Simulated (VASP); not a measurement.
Computed with PBE GGA, VASP's PBE PAW potentials (set 64) (plane waves; VASP).

The input files of a VASP run:

### KPOINTS
```
k-points along high-symmetry lines
12
Line-mode
Reciprocal
  0.000000   0.000000   0.000000 ! GAMMA
  0.000000   0.500000   0.000000 ! X

  0.000000   0.500000   0.000000 ! X
  0.500000   0.500000   0.000000 ! M

  0.500000   0.500000   0.000000 ! M
  0.000000   0.000000   0.000000 ! GAMMA

  0.000000   0.000000   0.000000 ! GAMMA
  0.500000   0.500000   0.500000 ! R

  0.500000   0.500000   0.500000 ! R
  0.000000   0.500000   0.000000 ! X

  0.500000   0.500000   0.500000 ! R
  0.500000   0.500000   0.000000 ! M

  0.500000   0.500000   0.000000 ! M
  0.500000   0.000000   0.000000 ! X_1
```

### INCAR
```
LWAVE  =  .FALSE.
LCHARG  =  .FALSE.
ENCUT  =  400   # plane-wave cut-off (eV)
ISMEAR  =  0
SIGMA  =  0.05
ICHARG  =  11
NELM  =  100   # most electronic steps
LMAXMIX  =  6   # l cut-off of mixed one-centre charges
PREC  =  Accurate
LREAL  =  .FALSE.
EDIFF  =  1E-7   # SCF stop (eV)
SYSTEM  =  PtAs2
ALGO  =  Normal   # blocked Davidson
GGA  =  PE   # PBE
LORBIT  =  11   # lm-projected
LASPH  =  .TRUE.   # aspherical one-centre terms
```

### POSCAR
```
PtAs2
12.1155970
  0.5000000004   0.0000000000   0.0000000000
  0.0000000000   0.5000000004   0.0000000000
  0.0000000000   0.0000000000   0.5000000004
As Pt
8 4
Cart
  0.3083347427   0.4416652579   0.0583347425
  0.0583347425   0.3083347427   0.4416652579
  0.3083347427   0.3083347427   0.3083347427
  0.1916652577   0.1916652577   0.1916652577
  0.4416652579   0.0583347425   0.3083347427
  0.4416652579   0.1916652577   0.0583347425
  0.0583347425   0.4416652579   0.1916652577
  0.1916652577   0.0583347425   0.4416652579
  0.0000000000   0.2500000002   0.2500000002
  0.2500000002   0.0000000000   0.2500000002
  0.0000000000   0.0000000000   0.0000000000
  0.2500000002   0.2500000002   0.0000000000
```

POTCAR, in this order: As Pt (PBE.64 set). Program: vasp_std. Read from the step before: CHGCAR.

The resulting files:

### OSZICAR
```
       N       E                     dE             d eps       ncg     rms          rms(c)
DAV:   1     0.362679193355E+03    0.36268E+03   -0.30816E+04  8080   0.120E+03
DAV:   2    -0.451197569507E+02   -0.40780E+03   -0.39114E+03  9504   0.242E+02
DAV:   3    -0.671359034049E+02   -0.22016E+02   -0.21424E+02  9656   0.531E+01
DAV:   4    -0.676346799584E+02   -0.49878E+00   -0.49567E+00  9544   0.809E+00
DAV:   5    -0.676493956749E+02   -0.14716E-01   -0.14709E-01 10144   0.129E+00
DAV:   6    -0.676498424959E+02   -0.44682E-03   -0.44671E-03  9936   0.208E-01
DAV:   7    -0.676498553421E+02   -0.12846E-04   -0.12846E-04 10112   0.333E-02
DAV:   8    -0.676498558520E+02   -0.50993E-06   -0.50909E-06  8896   0.573E-03
DAV:   9    -0.676498558733E+02   -0.21206E-07   -0.22110E-07  6424   0.113E-03
   1 F= -.67649856E+02 E0= -.67649236E+02  d E =-.124056E-02
```

File OUTCAR:
```
 val. band max:        7.0546826702   @ k =   0.3636   0.3636   0.0000

 cond. band min:       7.1215794479   @ k =   0.5000   0.5000   0.5000



 k-point     1 :       0.0000    0.0000    0.0000
  band No.  band energies     occupation
      1      -6.9453      2.00000
      2      -5.0312      2.00000
      3      -5.0312      2.00000
      4      -5.0312      2.00000
      5      -2.9074      2.00000
      6      -2.9074      2.00000
      7      -2.9074      2.00000
      8      -1.6590      2.00000
      9       0.8700      2.00000
     10       0.8700      2.00000
     11       0.8700      2.00000
     12       1.6289      2.00000
     13       1.6289      2.00000
     14       1.6289      2.00000
     15       1.9900      2.00000
     16       1.9900      2.00000
     17       2.4106      2.00000
     18       2.4106      2.00000
     19       2.4106      2.00000
     20       2.8955      2.00000
     21       2.8955      2.00000
     22       2.8955      2.00000
     23       3.4012      2.00000
     24       3.4012      2.00000
     25       3.4012      2.00000
     26       3.6846      2.00000
     27       3.6846      2.00000
     28       3.7113      2.00000
     29       3.7113      2.00000
     30       3.7427      2.00000
     31       3.8305      2.00000
     32       3.8305      2.00000
     33       3.8305      2.00000
     34       4.5785      2.00000
     35       4.6040      2.00000
     36       4.6040      2.00000
     37       4.6040      2.00000
     38       6.0839      2.00000
     39       6.0839      2.00000
     40       6.0839      2.00000
     41       7.5789      0.00000
     42       7.5789      0.00000
     43       7.5789      0.00000
     44       8.7088      0.00000
     45      10.8848      0.00000
     46      10.8849      0.00000
     47      10.8850      0.00000
     48      11.4593      0.00000

 k-point     2 :       0.0000    0.0455    0.0000
  band No.  band energies     occupation
      1      -6.9377      2.00000
...
```

The density is held fixed in this step, so its total energy and stress have no physical meaning. Unless said otherwise, spin-orbit coupling is left out, though it shifts the bands of the heavy elements here.

The compound is PtAs2 in the pyrite structure. It was relaxed first.
